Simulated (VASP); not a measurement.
Write the native input for VASP 6.6.1 that does the following.

```
Task                   : relaxation of cell and atoms
Functional             : LDA
Potentials or basis    : VASP PAW LDA potentials, release 64 (W_sv, S, Se)
Cutoff                 : 600 eV
k mesh                 : 12 × 12 × 1
Occupations            : gaussian, width 0.03 eV
Spin                   : no spin polarisation
Further INCAR settings : ALGO = Normal; EDIFF = 1e-06; IBRION = 2; EDIFFG = -0.01; NSW = 90; ISIF = 3
```

The structure of WSeS lies in POSCAR:

```
WSeS
1.0
    3.5375667200      0.0000000000      0.0000000000
   -1.7687833600      3.0636226500      0.0000000000
    0.0000000000      0.0000000000     21.3211447300
W S Se
1 1 1
Direct
    0.0000000000      0.0000000000      0.5000000000
    0.3333333300      0.6666666700      0.5778838300
    0.3333333300      0.6666666700      0.4221161700
```

The cell was built by a generator and needn't be a form met in nature.

These files were run (other wordings do the same):

INCAR

```
SYSTEM = WSeS
PREC = Accurate ; ENCUT = 600
EDIFF = 1E-6 ; ISMEAR = 0
SIGMA = 0.03 ; LREAL = .False.
LASPH = .True. ; NELM = 80
ALGO = Normal ; ISIF = 3
LWAVE = .False. ; LCHARG = .False.
GGA = CA ; IBRION = 2
NSW = 90 ; EDIFFG = -0.01
LATTICE_CONSTRAINTS = .TRUE. .TRUE. .FALSE.
```

KPOINTS

```
regular mesh
0
Gamma
  12 12 1
  0 0 0
```

Potentials or basis: VASP PAW LDA potentials, release 64 (W_sv, S, Se).

The run is started by

```console
$ cat potpaw_LDA.64/W_sv/POTCAR potpaw_LDA.64/S/POTCAR potpaw_LDA.64/Se/POTCAR > POTCAR
$ mpirun -np 1 vasp_std > vasp.out
```

Results of the run:

```json
{
 "Relaxed volume": "62.59 Å³/atom",
 "Relaxed cell": "a = 3.189 Å, b = 3.189 Å, c = 21.321 Å, α = 90.00°, β = 90.00°, γ = 120.00°",
 "Space group after relaxing (to 0.05 Å)": "P3m1 (No. 156)",
 "Energy gained by relaxing": "463.1 meV/atom",
 "Ionic steps": "14",
 "Largest force after relaxing": "0.005 eV/Å",
 "Band gap on the k mesh": "1.83 eV, indirect (least direct gap 1.88 eV)"
}
```

Caveat: the volume moved by over 15 % at a fixed basis, so the end points are rough; spin-orbit coupling is left out, which moves the levels of the heavy elements.

Wall time 5.8 min on 1 thread of Intel(R) Xeon(R) 6975P-C (Granite Rapids) (shared host), peak memory 0.37 GiB.
